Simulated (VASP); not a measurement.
Input:

```yaml
crystal:
  lattice:
    - [4.11350, 0.00000, 0.00000]
    - [0.00000, 4.11350, 0.00000]
    - [0.00000, 0.00000, 4.11350]
  atoms:
    - { symbol: Tl, position: [0.00000, 0.00000, 0.00000] }
    - { symbol: Br, position: [0.50000, 0.50000, 0.50000] }
```

Calculation: PW91 GGA, VASP's PBE PAW potentials (set 64) (plane waves; VASP). Numerical set-up: 520 eV cut-off, 7×7×7 Γ-centred mesh, Gaussian smearing of 0.050 eV, potentials Tl_d Br.

Q: Give the stress tensor in GPa (positive for a compressed cell).

A: 
```
-1.01   0.00   0.00
 0.00  -1.01   0.00
 0.00   0.00  -1.01
```
The pressure is its mean diagonal, -1.01 GPa.

The compound is TlBr in the CsCl type structure. This cell is one point of a volume scan, at 1.06 of the reference volume.
